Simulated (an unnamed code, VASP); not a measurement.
**MgSe (MgSe (001), 3 units) in two plane-wave programs**

One calculation is typed for both programs; each brings its own data sets and cutoff. How far apart do they land? The structure shown is the end of the VASP relaxation below.

Main program and level: unnamed code; plane waves, with VASP 6.6.1 beside it; single point at PBE and band structure at PBE.

### Step 1. Starting point

The cell holds 6 atoms: 3 Mg and 3 Se. Cell: a = 3.861 Å, b = 3.861 Å, c = 23.460 Å, α = 90.0°, β = 90.0°, γ = 90.0°. It derives from MgSe (rocksalt MgSe). Vacuum lies along c.

As a file:

```cif
data_structure
_symmetry_space_group_name_H-M 'P 1'
_symmetry_Int_Tables_number 1
_cell_length_a 3.8608
_cell_length_b 3.8608
_cell_length_c 23.4600
_cell_angle_alpha 90.000
_cell_angle_beta 90.000
_cell_angle_gamma 90.000
_cell_volume 349.69
loop_
_atom_site_label
_atom_site_type_symbol
_atom_site_fract_x
_atom_site_fract_y
_atom_site_fract_z
_atom_site_occupancy
Mg1 Mg 0.50000 0.50000 0.38791 1
Mg2 Mg 0.00000 0.00000 0.50000 1
Mg3 Mg 0.50000 0.50000 0.61209 1
Se4 Se 0.00000 0.00000 0.37890 1
Se5 Se 0.50000 0.50000 0.50000 1
Se6 Se 0.00000 0.00000 0.62110 1
```

### Step 2. VASP: relaxation, PBE

This run makes the geometry at which the two programs are then compared.

Lines of VASP's logs that name or quote its potential files are left out.

INCAR

```
SYSTEM = MgSe
PREC = Normal
ENCUT = 300
EDIFF = 1E-05
NELM = 120
ISMEAR = 0
SIGMA = 0.05
LREAL = .FALSE.
ALGO = Fast
GGA = PE
NBANDS = 18
LORBIT = 11
LWAVE = .FALSE.
LCHARG = .FALSE.
KPAR = 2
IBRION = 2
NSW = 40
ISIF = 2
EDIFFG = -0.03
POTIM = 0.4
MAXMIX = 40
IDIPOL = 3
LDIPOL = .TRUE.
DIPOL = 0.5 0.5 0.5
```

POSCAR

```
MgSe
1.0
    3.8608030300      0.0000000000      0.0000000000
    0.0000000000      3.8608030300      0.0000000000
    0.0000000000      0.0000000000     23.4600000000
Mg Se
3 3
Direct
    0.5000000000      0.5000000000      0.3836317136
    0.0000000000      0.0000000000      0.5000000000
    0.5000000000      0.5000000000      0.6163682864
    0.0000000000      0.0000000000      0.3836317136
    0.5000000000      0.5000000000      0.5000000000
    0.0000000000      0.0000000000      0.6163682864
```

KPOINTS

```
Automatic mesh
0
Gamma
8 8 1
0 0 0
```

The projector-augmented-wave data sets are Mg and Se (PBE family, release 64).

The run is started by

```bash
> mpirun -np 2 vasp_std
```

Numbers of over 12 decimals in the logs are rounded to 6 here.

Output:

```text
[banner, memory and clock lines left out]
running    2 mpi-ranks, on    1 nodes
 distrk:  each k-point on    1 cores,    2 groups
 distr:  one band on    1 cores,    1 groups

 POSCAR found type information on POSCAR MgSe
 POSCAR found :  2 types and       6 ions
 LDA part: xc-table for (Slater+PW92), standard interpolation
 POSCAR, INCAR and KPOINTS ok, starting setup
 FFT: planning ... GRIDC
 FFT: planning ... GRID_SOFT
 FFT: planning ... GRID
 WAVECAR not read
 entering main loop
       N       E                     dE             d eps       ncg     rms          rms(c)
DAV:   1     0.123024425787E+03    0.12302E+03   -0.58303E+03   540   0.614E+02
DAV:   2    -0.458811064317E+01   -0.12761E+03   -0.12459E+03   774   0.141E+02
DAV:   3    -0.225918223160E+02   -0.18004E+02   -0.17943E+02   596   0.603E+01
DAV:   4    -0.231299653014E+02   -0.53814E+00   -0.53768E+00   754   0.131E+01
DAV:   5    -0.231386940921E+02   -0.87288E-02   -0.87275E-02   692   0.143E+00    0.534E+00
RMM:   6    -0.219738425300E+02    0.11649E+01   -0.15251E+00   540   0.471E+00    0.323E+00
RMM:   7    -0.217571527007E+02    0.21669E+00   -0.16137E+00   540   0.469E+00    0.156E+00
RMM:   8    -0.217602988690E+02   -0.31462E-02   -0.23641E-01   540   0.211E+00    0.573E-01
RMM:   9    -0.217450732888E+02    0.15226E-01   -0.36380E-02   540   0.852E-01    0.148E-01
RMM:  10    -0.217470798250E+02   -0.20065E-02   -0.17844E-02   540   0.493E-01    0.209E-01
RMM:  11    -0.217461739522E+02    0.90587E-03   -0.19349E-03   540   0.212E-01    0.591E-02
RMM:  12    -0.217466726911E+02   -0.49874E-03   -0.16382E-03   540   0.168E-01    0.284E-02
RMM:  13    -0.217469400879E+02   -0.26740E-03   -0.23572E-04   544   0.682E-02    0.241E-02
RMM:  14    -0.217473692380E+02   -0.42915E-03   -0.93343E-05   475   0.399E-02    0.127E-02
RMM:  15    -0.217474553343E+02   -0.86096E-04   -0.39646E-05   418   0.223E-02    0.267E-03
RMM:  16    -0.217475419030E+02   -0.86569E-04   -0.10479E-05   373   0.129E-02    0.271E-03
RMM:  17    -0.217475599000E+02   -0.17997E-04   -0.40658E-06   300   0.707E-03    0.254E-03
RMM:  18    -0.217475671535E+02   -0.72535E-05   -0.98166E-07   229   0.457E-03
   1 F= -.21747567E+02 E0= -.21747567E+02  d E =-.217476E+02
[...]
2 F= -.21790420E+02 E0= -.21790420E+02  d E =-.428533E-01
[...]
3 F= -.21861028E+02 E0= -.21861028E+02  d E =-.113461E+00
 curvature:  -2.32 expect dE=-0.394E-02 dE for cont linesearch -0.394E-02
 ZBRENT: extrapolating
 opt :   4.9334  next Energy=   -21.865230 (dE=-0.118E+00)
 bond charge predicted
       N       E                     dE             d eps       ncg     rms          rms(c)
DAV:   1    -0.218630034137E+02   -0.19743E-02   -0.78293E-01   590   0.433E+00    0.303E-01
RMM:   2    -0.218647169714E+02   -0.17136E-02   -0.32468E-02   540   0.899E-01    0.258E-01
RMM:   3    -0.218650760492E+02   -0.35908E-03   -0.47374E-03   543   0.358E-01    0.873E-02
RMM:   4    -0.218651312357E+02   -0.55187E-04   -0.10585E-03   549   0.168E-01    0.516E-02
RMM:   5    -0.218651413202E+02   -0.10084E-04   -0.36233E-04   534   0.938E-02    0.225E-02
RMM:   6    -0.218651441847E+02   -0.28645E-05   -0.38835E-05   450   0.391E-02
   4 F= -.21865144E+02 E0= -.21865144E+02  d E =-.117577E+00
 curvature:  -2.47 expect dE=-0.598E-04 dE for cont linesearch -0.184E-05
 trial: gam= 0.00446 g(F)=  0.242E-04 g(S)=  0.000E+00 ort =-0.189E-03 (trialstep = 0.179E+01)
 search vector abs. value=  0.234E-04
 reached required accuracy - stopping structural energy minimisation
```

From OUTCAR (step 2):

```text
ion  position               nearest neighbor table
   1  0.500  0.500  0.384-   5 2.73   4 2.73   4 2.73   4 2.73   4 2.73
   2  0.000  0.000  0.500-   4 2.73   6 2.73   5 2.73   5 2.73   5 2.73   5 2.73
   3  0.500  0.500  0.616-   5 2.73   6 2.73   6 2.73   6 2.73   6 2.73
   4  0.000  0.000  0.384-   2 2.73   1 2.73   1 2.73   1 2.73   1 2.73
   5  0.500  0.500  0.500-   1 2.73   3 2.73   2 2.73   2 2.73   2 2.73   2 2.73
   6  0.000  0.000  0.616-   2 2.73   3 2.73   3 2.73   3 2.73   3 2.73

  LATTYP: Found a simple tetragonal cell.
 ALAT       =     3.8608030300
 C/A-ratio  =     6.0764560683

 Subroutine GETGRP returns: Found 16 space group operations
 (whereof 16 operations were pure point group operations)

The static configuration has the point symmetry D_4h.

 Found     15 irreducible k-points:

   k-points           NKPTS =     15   k-points in BZ     NKDIM =     15   number of bands    NBANDS=     18

   dimension x,y,z NGX =    16 NGY =   16 NGZ =  100
   dimension x,y,z NGXF=    32 NGYF=   32 NGZF=  200

   ENCUT  =  300.0 eV  22.05 Ry    4.70 a.u.   5.45  5.45 33.13*2*pi/ulx,y,z

   NELECT =      24.0000    total number of electrons

 k-points in reciprocal lattice and weights: Automatic mesh
   0.00000000  0.00000000  0.00000000       0.016
   0.12500000  0.00000000  0.00000000       0.062
   0.25000000  0.00000000  0.00000000       0.062
   0.37500000  0.00000000  0.00000000       0.062
   0.50000000  0.00000000  0.00000000       0.031
   0.12500000  0.12500000  0.00000000       0.062
   0.25000000  0.12500000  0.00000000       0.125
   0.37500000  0.12500000  0.00000000       0.125
   0.50000000  0.12500000  0.00000000       0.062
[...]
0.50000000  0.37500000  0.00000000       0.062
   0.50000000  0.50000000  0.00000000       0.016

 dipolmoment           0.000000      0.000000     -0.000000 electrons x Angstroem

 average (electrostatic) potential at core
       1 -43.7220       2 -43.4772       3 -43.7220       4 -58.9775       5 -59.3288
       6 -58.9775

 E-fermi :  -2.1829

 k-point     1 :       0.0000    0.0000    0.0000
  band No.  band energies     occupation
    ...
      8      -3.0397      2.00000
      9      -2.9540      2.00000
     10      -2.9540      2.00000
     11      -2.5090      2.00000
     12      -2.5090      2.00000
     13      -0.2211      0.00000
     14       0.4916      0.00000
     15       0.8235      0.00000
     16       2.0725      0.00000
     17       2.4165      0.00000
    ...

 k-point     2 :       0.1250    0.0000    0.0000
  band No.  band energies     occupation
    ...
      8      -3.6687      2.00000
      9      -3.1469      2.00000
     10      -2.8951      2.00000
     11      -2.6754      2.00000
     12      -2.4876      2.00000
     13       0.4298      0.00000
     14       0.9283      0.00000
     15       1.0609      0.00000
     16       2.5842      0.00000
     17       2.6557      0.00000
    ...

 k-point     3 :       0.2500    0.0000    0.0000
  band No.  band energies     occupation
    ...
      8      -3.4541      2.00000
      9      -3.2242      2.00000
     10      -2.7748      2.00000
     11      -2.7433      2.00000
     12      -2.4526      2.00000
     13       1.2457      0.00000
     14       1.2758      0.00000
     15       1.7100      0.00000
     16       2.7491      0.00000
     17       3.0102      0.00000
    ...

  Total       -1.5685919     -1.5685919      0.1195554      0.0000000      0.0000000      0.0000000
  in kB       -7.1868279     -7.1868279      0.5477680      0.0000000      0.0000000      0.0000000
  external PRESSURE =      -4.6086293 kB  Pullay stress =       0.0000000 kB

  energy-cutoff  :      300.00
  volume of cell :      349.69
      direct lattice vectors                 reciprocal lattice vectors
     3.860803030  0.000000000  0.000000000     0.259013473  0.000000000  0.000000000
     0.000000000  3.860803030  0.000000000     0.000000000  0.259013473  0.000000000
     0.000000000  0.000000000 23.460000000     0.000000000  0.000000000  0.042625746

 POSITION                                       TOTAL-FORCE (eV/Angst)
 -----------------------------------------------------------------------------------
      1.93040      1.93040      9.10042         0.000000     -0.000000     -0.015004
      0.00000      3.86080     11.73000         0.000000      0.000000     -0.000000
      1.93040      1.93040     14.35958        -0.000000      0.000000      0.015004
      0.00000      3.86080      8.88904         0.000000     -0.000000     -0.009388
      1.93040      1.93040     11.73000         0.000000      0.000000     -0.000000
      0.00000      3.86080     14.57096         0.000000      0.000000      0.009388
 -----------------------------------------------------------------------------------
    total drift:                                0.000000      0.000000      0.000000

  FREE ENERGIE OF THE ION-ELECTRON SYSTEM (eV)
  ---------------------------------------------------
  free  energy   TOTEN  =       -21.8651441847 eV

  energy  without entropy=      -21.8651441847  energy(sigma->0) =      -21.86514418

 reached required accuracy - stopping structural energy minimisation

 vacuum level on the upper side and lower side of the slab         2.870         2.870

 total charge
# of ion       s       p       d       tot
------------------------------------------
    1        0.145   0.112   0.029   0.286
    2        0.142   0.118   0.031   0.291
    3        0.145   0.112   0.029   0.286
    4        1.437   2.448   0.008   3.894
    5        1.434   2.517   0.013   3.964
    6        1.437   2.448   0.008   3.894
--------------------------------------------------
tot          4.739   7.755   0.120  12.614

[... 3 further parts left out ...]
```

CONTCAR:

```
MgSe
   1.00000000000000
     3.8608030300000000    0.0000000000000000    0.0000000000000000
     0.0000000000000000    3.8608030300000000    0.0000000000000000
     0.0000000000000000    0.0000000000000000   23.4600000000000009
  Mg              Se
     3     3
Direct
     0.5000000000000000    0.5000000000000000    0.3879121663410162
     0.0000000000000000    1.0000000000000000    0.5000000000000000
     0.5000000000000000    0.5000000000000000    0.6120878336589838
     0.0000000000000000    1.0000000000000000    0.3789018208172652
     0.5000000000000000    0.5000000000000000    0.5000000000000000
     0.0000000000000000    1.0000000000000000    0.6210981791827348
```

### Step 3. The unnamed code: single point, PBE

The unnamed code runs on its default PAW (the set named soft_2) files.

The same cell, functional, mesh and smearing now go to the unnamed code, which takes its cutoff from its data sets.

input.yaml

```yaml
crystal:
  lattice:
    - [3.86080303, 0.0, 0.0]
    - [0.0, 3.86080303, 0.0]
    - [0.0, 0.0, 23.46]
  atoms:
    - { symbol: Mg, position: [0.5, 0.5, 0.38791217] }
    - { symbol: Mg, position: [0.0, 0.0, 0.5] }
    - { symbol: Mg, position: [0.5, 0.5, 0.61208783] }
    - { symbol: Se, position: [0.0, 0.0, 0.37890182] }
    - { symbol: Se, position: [0.5, 0.5, 0.5] }
    - { symbol: Se, position: [0.0, 0.0, 0.62109818] }
hamiltonian:
  xc: pbe
  pseudopotentials: { kind: paw }
kpoints:
  mp_grid: { grid: [8, 8, 1] }
scf:
  occupations: { method: gaussian, width: 0.05 }
  n_extra_bands: 5
efield:
  axis: 3
  dipole_correction: true
  ramp_width: 0.04
output:
  forces: true
  eigenvalues: true
  write_density: true
  write_potential: true
  elf: true
  volumetric_format: npy
```

The run is started by

```bash
> dft run input.yaml --threads 4 --pin off --max-ram 9216MiB --backend cpu --events-out ev --progress --plain --runs-dir out
```

Output:

```text
scf.n_extra_bands = 5 over 39 filled bands (N_el = 78.0): the run solves 44 bands
Engine: dft, x86_64-unknown-linux-gnu
Pseudopotentials: kind: paw
Pseudopotential: Mg, paw, valence charge 10, recommended cutoff 420 eV (normal), Mg.paw
Pseudopotential: Se, paw, valence charge 16, recommended cutoff 420 eV (normal), Se.paw
Functional definition: PBE
  parameter kappa = 0.804
  parameter beta = 0.066725
  exchange = pbe_x(kappa = kappa, mu = beta*pi^2/3)
  correlation = pbe_c(beta = beta)
Crystal: 6 atoms, lattice volume = 349.690 Å³
Basis set: ecut = 420 eV, 6895 PW (Γ), exchange–correlation on 54×54×320 points (8 copies of the dense FFT grid, shifted against one another)
Bands: 44, of which v1, the nominal top of the filled ones, is band 39 counted from 1 (38 counted from 0)
Symmetry: 8 space group operations
k-points: 15 of 64
Non-local potential: Mg, projectors of the file, l = 0: 3, l = 1: 2, l = 2: 1
Non-local potential: Se, projectors of the file, l = 0: 2, l = 1: 2, l = 2: 3, l = 3: 1
PAW form: soft (Blöchl's): semilocal exchange-correlation on the pseudo side does not see the compensation charge
PAW one-centre angular grid: Mg, 110 points (default); XC on 64 Gauss nodes
PAW one-centre angular grid: Se, 590 points (default); XC on 64 Gauss nodes
Initial density: superposition of atomic densities (neutral atoms: chi_scale 0, normalization atom), corrected by the library's trained network
Initial wavefunctions: pseudopotential atomic-orbital guess
Functional: x = pbe(κ = 0.804, μ = 0.219515), c = pbe(β = 0.066725)
SCF iter   1: F=—  HF=-22185.488882 eV  |F-HF|=—  |Δ(HF+E_count)|=         —  Δρ=8.55e-4  dr2=5.15e-3  ethr=1.77e-3  p=0.000 e·Å  D=6.83e-14 V/Å  ΔV_dip=-0.00 eV  dr2_dipole=1.74e-8  V_vac-E_F(+/−)=4.49/4.49 eV  ⟨swp⟩=11.1  Hψ=2906  notcnv=0
efield: sawtooth ramp at fractional position 0.9800 (placed from the atoms, in the widest stretch of the axis that holds none; the zero of the levels goes with the place), width 0.0400; the density the first Hamiltonian is built on has a dipole p = 0.000 e·Å; the dipole correction subtracts the counter field D = 6.83e-14 V/Å, which shifts the + side's vacuum level by -0.00 eV against the − side's; the planar-averaged density in the ramp window peaks in size at 7.9e-6 e/Å³
preconditioner: auto → Resta (q_TF=auto, 2.125 Å⁻¹)  ε∞=2.2  [insulator: Δε(μ)=1.865 eV  Ē_g=8.763 eV  σ=0.050 eV  W_gap=1.00  n_scr=58 (ndim 8)  ℏωp=9.7 eV  f_vac=0.607  D(μ)=0.00/eV (n_scr^D=0)  ε∞_Penn≈2.2  vacuum switching on, ρ_ref=5.6e-3 e/Å³]
SCF iter   2: F=—  HF=-22185.488639 eV  |F-HF|=—  |Δ(HF+E_count)|=   2.43e-4  Δρ=3.96e-4  dr2=6.33e-4  ethr=6.60e-6  p=0.000 e·Å  D=3.02e-5 V/Å  ΔV_dip=-0.00 eV  dr2_dipole=3.70e-8  V_vac-E_F(+/−)=4.46/4.46 eV  ⟨swp⟩=2.7  Hψ=1029  notcnv=0  defer=13
SCF iter   3: F=—  HF=-22185.489004 eV  |F-HF|=—  |Δ(HF+E_count)|=   3.65e-4  Δρ=1.28e-4  dr2=4.54e-5  ethr=8.11e-7  p=-0.000 e·Å  D=-4.76e-5 V/Å  ΔV_dip=0.00 eV  dr2_dipole=9.49e-8  V_vac-E_F(+/−)=4.46/4.46 eV  ⟨swp⟩=2.0  Hψ=843  notcnv=0  defer=13
SCF iter   4: F=—  HF=-22185.489124 eV  |F-HF|=—  |Δ(HF+E_count)|=   1.20e-4  Δρ=3.41e-5  dr2=4.46e-6  ethr=5.81e-8  p=0.000 e·Å  D=7.56e-5 V/Å  ΔV_dip=-0.00 eV  dr2_dipole=2.46e-7  V_vac-E_F(+/−)=4.46/4.46 eV  ⟨swp⟩=2.0  Hψ=1196  notcnv=0  defer=13
SCF iter   5: F=—  HF=-22185.489126 eV  |F-HF|=—  |Δ(HF+E_count)|=   2.59e-6  Δρ=9.96e-6  dr2=1.06e-6  ethr=5.72e-9  p=-0.000 e·Å  D=-8.71e-5 V/Å  ΔV_dip=0.00 eV  dr2_dipole=3.25e-7  V_vac-E_F(+/−)=4.46/4.46 eV  ⟨swp⟩=2.0  Hψ=1186  notcnv=0  defer=13
SCF iter   6: F=—  HF=-22185.489126 eV  |F-HF|=—  |Δ(HF+E_count)|=   4.46e-8  Δρ=3.90e-6  dr2=2.09e-7  ethr=1.36e-9  p=0.000 e·Å  D=4.15e-5 V/Å  ΔV_dip=-0.00 eV  dr2_dipole=7.40e-8  V_vac-E_F(+/−)=4.46/4.46 eV  ⟨swp⟩=2.0  Hψ=1189  notcnv=0  defer=13
SCF iter   7: F=-22185.489126 eV  HF=-22185.489126 eV  |F-HF|=6.62e-8  |Δ(HF+E_count)|=   8.81e-8  Δρ=1.53e-6  dr2=7.95e-9  ethr=1.28e-10  p=-0.000 e·Å  D=-1.23e-6 V/Å  ΔV_dip=0.00 eV  dr2_dipole=6.59e-11  V_vac-E_F(+/−)=4.46/4.46 eV  ⟨swp⟩=17.3  Hψ=4578  notcnv=0
SCF 1 converged in 7 iterations: F = -22185.489126 eV  dr2 = 7.95e-9
  greatest PAW one-centre occupation: 1.000 electrons in one spin orbital (limit 2), on the Mg atom at site 1 (counted from 0), in its partial waves of l = 0
WARN: The input density's exchange-correlation potential varies sharply where the density is thin. Do not read a vacuum level from v_tot or v_xc, or from such a field of the output density. On a cell that repeats whose density bears no net charge and no dipole along the vacuum's axis use v_es (v_loc + v_h of the components); under efield.dipole_correction with no amplitude use v_es + v_field, which holds any external [...]
SCF converged after 7 iterations
Free energy (F): -22185.489126 eV
Harris-Foulkes:  -22185.489126 eV  (|F-HF|=6.62e-8)
Internal energy: -22185.489126 eV  (E = F + TS)
E sigma→0 (E₀):  -22185.489126 eV
Fermi energy:    0.062251 eV
Dipole field:    D = 0.000007 V/Å  (p = 0.000014 e·Å, saw-weighted, corrected)
Work function:   Φ+ = 4.4629 eV   Φ− = 4.4630 eV
Levels:          The Fermi level and band energies are counted from a zero that moves with the ramp; work functions are not
--- Per-component energies (eV) ---
  E_band       = -2755.899180
  E_kinetic    = 586.613313
  E_local      = -74987.478066  (includes V_loc(G=0)·N_el)
  E_nonlocal   = -1503.860670
  E_hartree    = 36493.237825
  E_xc         = -401.998451
  E_vxc        = -409.946299  (∫ρ·V_xc dr)
  E_paw        = -6611.208146  (= ΣΔE_a)
  E_vpaw       = 572.292306  (= ΣTr[D̂ρ^β])
  E_aug_tail   = -0.001787  (compensation charges beyond the density's cutoff)
  E_efield     = 0.000000  (sawtooth field / dipole correction)
  E_vefield    = 0.000000  (∫n·V_field dr)
  E_ewald      = 24239.206858
  E_smearing   = -0.000000  (= −TS)
  E_closure    = 0.000000  (closes the sum)
  Σ components = -22185.489126   (vs F -22185.489126, Δ=0.00e0)
--- Forces (eV/Å), atoms counted from 1 ---
  atom   1  Mg     0.00000000     0.00000000    -0.02224039
  atom   2  Mg     0.00000000     0.00000000     0.00000815
  atom   3  Mg    -0.00000000     0.00000000     0.02225252
  atom   4  Se    -0.00000000     0.00000000    -0.00939094
  atom   5  Se     0.00000000     0.00000000    -0.00001309
  atom   6  Se    -0.00000000     0.00000000     0.00937968
  max |Σ_I F_I| component: 4.07e-6 eV/Å
--- Band table (eV; the first three rows and the last of 15) ---
  k-point 0: bands = [... 35 lower, -1.3739, -1.3739, -0.9334, -0.9334, 1.3714, 2.0786, 2.4142, 3.6504, ... 1 higher]
  k-point 1: bands = [... 35 lower, -1.5695, -1.3154, -1.1002, -0.9122, 2.0204, 2.5133, 2.6508, 4.1785, ... 1 higher]
  k-point 2: bands = [... 35 lower, -1.6467, -1.2006, -1.1646, -0.8777, 2.8351, 2.8638, 3.2927, 4.3337, ... 1 higher]
  k-point 14: bands = [... 35 lower, -2.9098, -2.9098, -2.0270, -1.4704, 1.0004, 1.9254, 2.4377, 3.9632, ... 1 higher]
```

Run time: 5 s. Hardware: 4 threads of Intel Xeon Platinum 8488C (Sapphire Rapids), shared host; peak memory 0.77 GiB.

### Step 4. Side by side

Known differences besides the PAW data sets themselves: the data sets hold 78 valence electrons in the unnamed code (default PAW (the set named soft_2) files) and 24 in VASP; the cutoff is 420 eV in the unnamed code and 300 eV in VASP (PREC = Normal); VASP leaves aspherical gradient terms in its spheres out (LASPH is not set), the unnamed code keeps them. Total energies have different zeros and are not compared.

The two programs side by side:

```csv
quantity,unnamed code,VASP,difference
gap on the k mesh (eV),1.878,1.853,+0.025
```

At this near-relaxed geometry the largest component of a force difference is 7 meV/Å.

[end of part 1 of 2]

[Lines on the potential files, build, host, timing and source positions are cut from VASP's logs without a mark.]

[Logs are printed without paths, hosts, clocks, repeated set-up lines and the standing remarks that a program may print on its own settings, such as how far it seeks lower states.]

[Hosts, paths, dates, database ids (printed as entryN), source tags and the programs' standing remarks are cut or masked in the printed files.]
